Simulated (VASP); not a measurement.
Computed with LDA (Ceperley-Alder, Perdew-Zunger), VASP's LDA PAW potentials (set 64) (plane waves; VASP).

The input files of a VASP run:

INCAR:
```
# general
SYSTEM =TlBr
PREC   =Accurate
ENCUT  =520
LREAL  =.FALSE.   # projection in real space or not
LASPH  =.TRUE.   # aspherical one-centre terms

# electronic loop
EDIFF  =1E-6   # SCF stop (eV)
NELM   =100   # most electronic steps
ALGO   =Normal   # blocked Davidson
LMAXMIX=4   # l cut-off of mixed one-centre charges

# smearing
ISMEAR =0   # Gaussian
SIGMA  =0.05   # width (eV)

# ions
IBRION =2   # conjugate gradients
NSW    =60   # most ionic steps
ISIF   =3   # ions, shape and volume
EDIFFG =-0.01   # ionic stop

# output
LWAVE  =.FALSE.
LCHARG =.FALSE.
```

### POSCAR
```
TlBr
1.0
  3.8421335377   0.0000000000   0.0000000000
  0.0000000000   3.8421335377   0.0000000000
  0.0000000000   0.0000000000   3.8421335377
Tl Br
1 1
Cart
  0.0000000000   0.0000000000   0.0000000000
  1.9210667689   1.9210667689   1.9210667689
```

**KPOINTS**
```
Automatic mesh
0
G
 6 6 6
```

POTCAR, in this order: Tl_d Br (LDA.64 set). Program: vasp_std.

The run wrote:

**OSZICAR**
```
       N       E                     dE             d eps       ncg     rms          rms(c)
DAV:   1     0.954123474062E+02    0.95412E+02   -0.10184E+04   576   0.127E+03
DAV:   2    -0.337936968359E+01   -0.98792E+02   -0.96341E+02   716   0.250E+02
DAV:   3    -0.672689874488E+01   -0.33475E+01   -0.33441E+01   644   0.420E+01
DAV:   4    -0.674464417203E+01   -0.17745E-01   -0.17745E-01   668   0.365E+00
DAV:   5    -0.674481315975E+01   -0.16899E-03   -0.16899E-03   644   0.336E-01    0.358E+00
DAV:   6    -0.657558659822E+01    0.16923E+00   -0.30455E-01   616   0.337E+00    0.222E+00
DAV:   7    -0.655739073414E+01    0.18196E-01   -0.85941E-02   602   0.157E+00    0.103E+00
DAV:   8    -0.655569840078E+01    0.16923E-02   -0.11065E-02   572   0.769E-01    0.133E-01
DAV:   9    -0.655550623290E+01    0.19217E-03   -0.80949E-04   662   0.198E-01    0.458E-02
DAV:  10    -0.655552624461E+01   -0.20012E-04   -0.10760E-04   590   0.654E-02    0.136E-02
DAV:  11    -0.655552177558E+01    0.44690E-05   -0.23040E-05   584   0.348E-02    0.538E-03
DAV:  12    -0.655552194377E+01   -0.16819E-06   -0.12973E-06   414   0.825E-03
   1 F= -.65555219E+01 E0= -.65555219E+01  d E =-.655552E+01
```

File OUTCAR:
```
------------------------ aborting loop because EDIFF is reached ----------------------------------------
  FORCE on cell =-STRESS in cart. coord.  units (eV):
  Direction    XX          YY          ZZ          XY          YZ          ZX
  --------------------------------------------------------------------------------------
  Total        0.0002617      0.0002617      0.0002617      0.0000000      0.0000000     -0.0000000
  in kB        0.0073935      0.0073935      0.0073935      0.0000000      0.0000000     -0.0000000
  external PRESSURE =       0.0073935 kB  Pullay stress =       0.0000000 kB
  volume of cell :       56.72
      direct lattice vectors                 reciprocal lattice vectors
     3.842133538  0.000000000  0.000000000     0.260272057  0.000000000  0.000000000
     0.000000000  3.842133538  0.000000000     0.000000000  0.260272057  0.000000000
     0.000000000  0.000000000  3.842133538     0.000000000  0.000000000  0.260272057
  FREE ENERGIE OF THE ION-ELECTRON SYSTEM (eV)
  ---------------------------------------------------
  free  energy   TOTEN  =        -6.5555219438 eV

  energy  without entropy=       -6.5555219438  energy(sigma->0) =       -6.55552194

 reached required accuracy - stopping structural energy minimisation
```
(Selected blocks of OUTCAR.)

The compound is TlBr in the CsCl type structure. It was relaxed first, which changed the volume by -11 %. The start is the result of an earlier pass.
